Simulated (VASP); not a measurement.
Given:

```
CELL_PARAMETERS angstrom
      1.34756    -2.33403     0.00000
      1.34756     2.33403     0.00000
      0.00000     0.00000     4.37509
ATOMIC_POSITIONS crystal
  Be 0.66667 0.33333 0.50006
  Be 0.30550 0.63884 0.00006
  O  0.66667 0.33333 0.87794
  O  0.33333 0.66667 0.37794
```

These are PBEsol GGA, VASP's PBE PAW potentials (set 64) (plane waves; VASP) values and carry that method's errors. Run with 600 eV cut-off, 10×10×6 Γ-centred mesh, Gaussian smearing of 0.050 eV, potentials Be O.

Problem. Give the force on each atom (eV/Å).

Solution. 
```csv
atom,Fx,Fy,Fz
Be1,-0.022,0.003,0.007
Be2,0.879,-0.118,0.082
O3,-0.727,0.115,-0.075
O4,-0.130,0.000,-0.015
```

Problem. Give the stress tensor in GPa (positive for a compressed cell).

Solution. 
```
 0.76  -1.69   1.09
-1.69   0.27  -0.32
 1.09  -0.32   0.15
```
The pressure is its mean diagonal, 0.39 GPa.

The compound is BeO in the wurtzite structure. This cell was strained or had an atom moved on purpose.
